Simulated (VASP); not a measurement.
OSZICAR of a VASP run on MgF2 (rutile):

File OSZICAR:
```
       N       E                     dE             d eps       ncg     rms          rms(c)
DAV:   1     0.189400600341E+03    0.18940E+03   -0.18892E+04  2088   0.155E+03
DAV:   2    -0.458170996309E+02   -0.23522E+03   -0.23006E+03  2608   0.354E+02
DAV:   3    -0.555235285745E+02   -0.97064E+01   -0.96839E+01  2360   0.742E+01
DAV:   4    -0.555814348652E+02   -0.57906E-01   -0.57894E-01  2288   0.657E+00
DAV:   5    -0.555817587224E+02   -0.32386E-03   -0.32385E-03  2316   0.502E-01    0.906E+00
DAV:   6    -0.461848758243E+02    0.93969E+01   -0.51299E+00  2064   0.155E+01    0.271E+00
DAV:   7    -0.429483284429E+02    0.32365E+01   -0.11606E+00  2168   0.130E+01    0.191E+00
DAV:   8    -0.503290374116E+02   -0.73807E+01   -0.12534E+00  2020   0.127E+01    0.938E-01
DAV:   9    -0.435714345983E+02    0.67576E+01   -0.43340E-01  2008   0.803E+00    0.323E-01
DAV:  10    -0.434282236820E+02    0.14321E+00   -0.22273E-01  2024   0.531E+00    0.135E-01
DAV:  11    -0.433963207812E+02    0.31903E-01   -0.90780E-03  2272   0.116E+00    0.129E-01
DAV:  12    -0.438235201189E+02   -0.42720E+00   -0.81268E-02  2000   0.305E+00    0.176E-01
DAV:  13    -0.438094623819E+02    0.14058E-01   -0.39556E-03  2092   0.870E-01    0.107E-01
DAV:  14    -0.438355613337E+02   -0.26099E-01   -0.60858E-03  2008   0.103E+00    0.104E-01
DAV:  15    -0.438359146127E+02   -0.35328E-03   -0.12748E-04  2364   0.115E-01    0.839E-02
DAV:  16    -0.438359093985E+02    0.52143E-05   -0.64488E-06  2144   0.220E-02    0.771E-02
DAV:  17    -0.438359418761E+02   -0.32478E-04   -0.23671E-04  2048   0.136E-01    0.319E-02
DAV:  18    -0.438359855034E+02   -0.43627E-04   -0.12944E-05  2052   0.435E-02    0.271E-02
DAV:  19    -0.438359732265E+02    0.12277E-04   -0.44693E-05  2360   0.537E-02    0.805E-03
DAV:  20    -0.438359725494E+02    0.67706E-06   -0.64984E-06  2080   0.213E-02    0.188E-03
DAV:  21    -0.438359731641E+02   -0.61462E-06   -0.12526E-07  1428   0.400E-03    0.155E-03
DAV:  22    -0.438359743715E+02   -0.12074E-05   -0.20864E-07  1468   0.527E-03    0.762E-04
DAV:  23    -0.438359744882E+02   -0.11675E-06   -0.19827E-07  1320   0.404E-03    0.223E-04
DAV:  24    -0.438359745368E+02   -0.48588E-07   -0.20596E-08  1040   0.134E-03
   1 F= -.43835975E+02 E0= -.43835975E+02  d E =0.000000E+00
       N       E                     dE             ncg
       N       E                     dE             ncg
```

### Question
Which electronic solver shows in the log?

### Answer
It is blocked Davidson (ALGO = Normal, or the opening steps of other solvers). The INCAR had ALGO = Normal.

### Question
Can the final energy be trusted as converged?

### Answer
The run converged. It stopped with EDIFF = 1E-7, NELM = 100 (r2SCAN meta-GGA, plane waves, VASP's PBE PAW potentials (set 64)).

The compound is MgF2 in the rutile structure. It was relaxed first.
